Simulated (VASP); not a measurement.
# LuSb (CsCl type) (Pm-3m) in VASP: a series of runs

The runs below take LuSb (CsCl type) through single point, relaxation of cell and atoms, with PBEsol.

All numbers are computed with VASP 6.6.1; they aren't measurements. Logs are shortened: lines on timing, memory, paths and dates and some standing lists are left out, and cuts for length are marked.

### Step 1. The cell of the first run

It takes space group Pm-3m (No. 221, cubic). The conventional cell has a = 3.679 Å, b = 3.679 Å, c = 3.679 Å, α = 90.00°, β = 90.00°, γ = 90.00°. Within 4.2 Å of Lu (site symmetry m-3m) lie 8 Sb at 3.19 Å and 6 Lu at 3.68 Å. Sb (site symmetry m-3m) has 8 Lu at 3.19 Å and 6 Sb at 3.68 Å within 4.2 Å.

### Step 2. Single point, PBEsol

Contents of INCAR:

```
SYSTEM = LuSb
PREC = Accurate
ENCUT = 520
EDIFF = 1E-7
ISMEAR = -1
SIGMA = 0.05
LREAL = .FALSE.
LASPH = .TRUE.
NELM = 80
ALGO = Normal
ISIF = 2
LWAVE = .FALSE.
LCHARG = .FALSE.
GGA = PS
NBANDS = 22
```

Contents of KPOINTS:

```
Automatic mesh
0
G
  11 11 11
  0 0 0
```

Contents of POSCAR:

```
LuSb
1.0
    3.6786589106      0.0000000000      0.0000000000
    0.0000000000      3.6786589106      0.0000000000
    0.0000000000      0.0000000000      3.6786589106
Lu Sb
1 1
Direct
    0.0000000000      0.0000000000      0.0000000000
    0.5000000000      0.5000000000      0.5000000000
```

Potentials or basis: VASP PAW PBE potentials, release 64 (Lu, Sb).

Started as:

```sh
cat potpaw_PBE.64/Lu/POTCAR potpaw_PBE.64/Sb/POTCAR > POTCAR
mpirun -np 1 vasp_std > vasp.out
```

OUTCAR:

```text
SYSTEM = LuSb
   PREC = Accurate
   ENCUT = 520
   EDIFF = 1E-7
   ISMEAR = -1
   LREAL = .FALSE.
   LASPH = .TRUE.
   NELM = 80
   ISIF = 2
   GGA = PS

 ion  position               nearest neighbor table
   1  0.000  0.000  0.000-   2 3.19   2 3.19   2 3.19   2 3.19   2 3.19   2 3.19   2 3.19   2 3.19

   2  0.500  0.500  0.500-   1 3.19   1 3.19   1 3.19   1 3.19   1 3.19   1 3.19   1 3.19   1 3.19

  LATTYP: Found a simple cubic cell.
 ALAT       =     3.6786589106

  Lattice vectors:

 A1 = (   3.6786589106,   0.0000000000,   0.0000000000)
 A2 = (   0.0000000000,   3.6786589106,   0.0000000000)
 A3 = (   0.0000000000,   0.0000000000,   3.6786589106)

Analysis of symmetry for initial positions (statically):
=====================================================================
 Subroutine PRICEL returns:
 Original cell was already a primitive cell.

 Routine SETGRP: Setting up the symmetry group for a
 simple cubic supercell.

 Subroutine GETGRP returns: Found 48 space group operations
 (whereof 48 operations were pure point group operations)
 out of a pool of 48 trial point group operations.

The static configuration has the point symmetry O_h .

Analysis of symmetry for dynamics (positions and initial velocities):
=====================================================================
 Subroutine PRICEL returns:
 Original cell was already a primitive cell.

 Routine SETGRP: Setting up the symmetry group for a
 simple cubic supercell.

 Subroutine GETGRP returns: Found 48 space group operations
 (whereof 48 operations were pure point group operations)
 out of a pool of 48 trial point group operations.

The dynamic configuration has the point symmetry O_h .

 Subroutine INISYM returns: Found 48 space group operations
 (whereof 48 operations are pure point group operations),
 and found     1 'primitive' translations

----------------------------------------------------------------------------------------

                                     Primitive cell

  volume of cell :      49.7816

  direct lattice vectors                    reciprocal lattice vectors
     3.678658911  0.000000000  0.000000000     0.271838195  0.000000000  0.000000000
     0.000000000  3.678658911  0.000000000     0.000000000  0.271838195  0.000000000
     0.000000000  0.000000000  3.678658911     0.000000000  0.000000000  0.271838195

  length of vectors
[... 72 lines left out ...]
 SYSTEM =  LuSb
   PREC   = accura    normal or accurate (medium, high low for compatibility)
   ISTART =      0    job   : 0-new  1-cont  2-samecut
   ICHARG =      2    charge: 1-file 2-atom 10-const
   ISPIN  =      1    spin polarized calculation?
   LNONCOLLINEAR =      F non collinear calculations
   LSORBIT =      F    spin-orbit coupling
   LASPH  =      T    aspherical Exc in radial PAW
   ENCUT  =  520.0 eV  38.22 Ry    6.18 a.u.   6.84  6.84  6.84*2*pi/ulx,y,z
   NELM   =     80;   NELMIN=  2; NELMDL= -5     # of ELM steps
   EDIFF  = 0.1E-06   stopping-criterion for ELM
   LREAL  =      F    real-space projection
   EDIFFG = 0.1E-05   stopping-criterion for IOM
   NSW    =      0    number of steps for IOM
   IBRION =     -1    ionic relax: 0-MD 1-quasi-New 2-CG
   NFREE  =      0    steps in history (QN), initial steepest desc. (CG)
   ISIF   =      2    stress and relaxation
   ISYM   =      2    0-nonsym 1-usesym 2-fastsym
   POTIM  = 0.5000    time-step for ionic-motion
   TEBEG  =    0.0;   TEEND  =   0.0 temperature during run
   PSTRESS=    0.0 pullay stress
   NELECT =      30.0000    total number of electrons
   NUPDOWN=      -1.0000    fix difference up-down
   EMIN   =  10.00;   EMAX   =-10.00  energy-range for DOS
   EFERMI =   0.00;   METHOD = LEGACY
   ISMEAR =    -1;   SIGMA  =   0.05  broadening in eV -4-tet -1-fermi 0-gaus
   EFERMI_NEDOS =   21; number of points for ismear=-14 and -15
   IALGO  =     38    algorithm
   IMIX   =      4    mixing-type and parameters
     AMIX     =   0.40;   BMIX     =  1.00
     AMIX_MAG =   1.60;   BMIX_MAG =  1.00
  volume/ion in A,a.u.               =      24.89       167.97
  Fermi-wavevector in a.u.,A,eV,Ry     =   1.382799  2.613111 26.016150  1.912133
  Thomas-Fermi vector in A             =   2.507457
   LORBIT       =      0    0 simple, 1 ext, 2 COOP (PROOUT), +10 PAW based schemes
   GGA     = PS    functional components
   LHFCALC =     F    Hartree Fock is set to
   AEXX    =    0.0000 exact exchange contribution
   IVDW    =     0    specifies the selected vdW correction
   LEPSILON=     F    determine dielectric tensor
   LRPA    =     F    only Hartree local field effects (RPA)
 non-spin polarized calculation
  energy-cutoff  :      520.00
  volume of cell :       49.78
 maximum number of plane-waves:      1357
 NGX is ok and might be reduce to    28
   NGX = 13   NGY = 13   NGZ = 13

 number of electron      29.9999982 magnetization

 Free energy of the ion-electron system (eV)
  ---------------------------------------------------
  ext. energy  EPLUGINS =         0.00000000
  ---------------------------------------------------
  free energy    TOTEN  =       -10.91781648 eV

  energy without entropy =      -10.90532090  energy(sigma->0) =      -10.91156869

 E-fermi :   6.2114     XC(G=0): -11.0922

 val. band max:        6.1999216429   @ k =   0.1818   0.1818   0.0000
 cond. band min:       6.2326274209   @ k =   0.4545   0.2727   0.0000
 fundamental gap:      0.0327057780
 Fermi energy:         6.2113600731

 k-point     1 :       0.0000    0.0000    0.0000
  band No.  band energies     occupation
      1     -50.4352      2.00000
      2     -21.0461      2.00000
      3     -21.0461      2.00000
      4     -21.0461      2.00000
      5      -5.1442      2.00000
      6       0.8416      2.00000
[... 589 lines left out ...]
     21      13.1805      0.00000
     22      13.2882      0.00000

 [... further k-points ...]
[... 5 lines left out ...]
  --------------------------------------------------------------------------------------
  -------------------------------------------------------------------------------------
  Total        0.0981999      0.0981999      0.0981999      0.0000000     -0.0000000      0.0000000
  in kB        3.1604814      3.1604814      3.1604814      0.0000000     -0.0000000      0.0000000
  external PRESSURE =       3.1604814 kB  Pullay stress =       0.0000000 kB

 VOLUME and BASIS-vectors are now :
 -----------------------------------------------------------------------------
  energy-cutoff  :      520.00
  volume of cell :       49.78
      direct lattice vectors                 reciprocal lattice vectors
     3.678658911  0.000000000  0.000000000     0.271838195  0.000000000  0.000000000
     0.000000000  3.678658911  0.000000000     0.000000000  0.271838195  0.000000000
     0.000000000  0.000000000  3.678658911     0.000000000  0.000000000  0.271838195

 POSITION                                       TOTAL-FORCE (eV/Angst)
 -----------------------------------------------------------------------------------
      0.00000      0.00000      0.00000         0.000000      0.000000      0.000000
      1.83933      1.83933      1.83933         0.000000      0.000000      0.000000
 -----------------------------------------------------------------------------------
    total drift:                               -0.000000     -0.000000     -0.000000

  FREE ENERGIE OF THE ION-ELECTRON SYSTEM (eV)
  ---------------------------------------------------
  free  energy   TOTEN  =       -10.9178164761 eV

  energy  without entropy=      -10.9053209019  energy(sigma->0) =      -10.91156869
```

Run time: 32 s. Hardware: 1 thread of Intel Xeon Platinum 8488C (Sapphire Rapids), shared host; peak memory 0.21 GiB.

Results:

| Item | Value |
| --- | --- |
| Free energy | -10.9178 eV |
| Pressure | 0.3 GPa |
| Band gap on the k mesh | zero (band 15 reaches 6.63 eV, above the bottom of band 16 at 5.67 eV) |

Caveat: the PAW data sets were made with another functional, which shifts forces and pressure a little; spin-orbit coupling is left out, which moves the levels of the heavy elements.

[end of part 1 of 2]
